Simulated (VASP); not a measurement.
Runs of VASP 6.6.1 on PdS2. The cell holds a slab with vacuum, 3 atoms: a = 3.319 Å, b = 3.319 Å, c = 32.000 Å, α = 90.00°, β = 90.00°, γ = 120.00°. The cell was built by a generator and needn't be a form met in nature.

```csv
cell,k mesh,smearing,gap on the mesh (eV),largest force (eV/Å)
"P-3m1, 101.77 Å³/atom",9 × 9 × 1,gaussian 0.02 eV,(a),0.38
the clean substrate in the cell of the map,9 × 9 × 1,gaussian 0.05 eV,1.21,0.03
the lower layer alone in the bilayer's cell,9 × 9 × 1,gaussian 0.05 eV,1.21,0.03
"P-3m1, 113.91 Å³/atom",9 × 9 × 1,gaussian 0.02 eV,1.21,0.03
"P-3m1, 101.77 Å³/atom",6 × 6 × 1,gaussian 0.1 eV,0.86,0.38
```

Alike in all rows: task single point; level PBE+D3(BJ); potentials or basis VASP PAW PBE potentials, release 64 (Pd, S); no spin polarisation; cutoff (eV) 520.

Q: Estimate the missing entries.

A: (a) 0.55.

A k mesh can miss the band edges, and the runs leave out spin-orbit coupling on Pd.

Time and hardware: 5 timed runs behind this (PBE+D3(BJ) single point; inputs of 3 atoms) took 75 s to 2.3 min of wall time each (median 1.8 min), on one MPI rank of Intel Xeon Platinum 8259CL (Skylake/Cascade Lake) or Intel Xeon Platinum 8488C (Sapphire Rapids). The hosts were shared, so the times are rough.
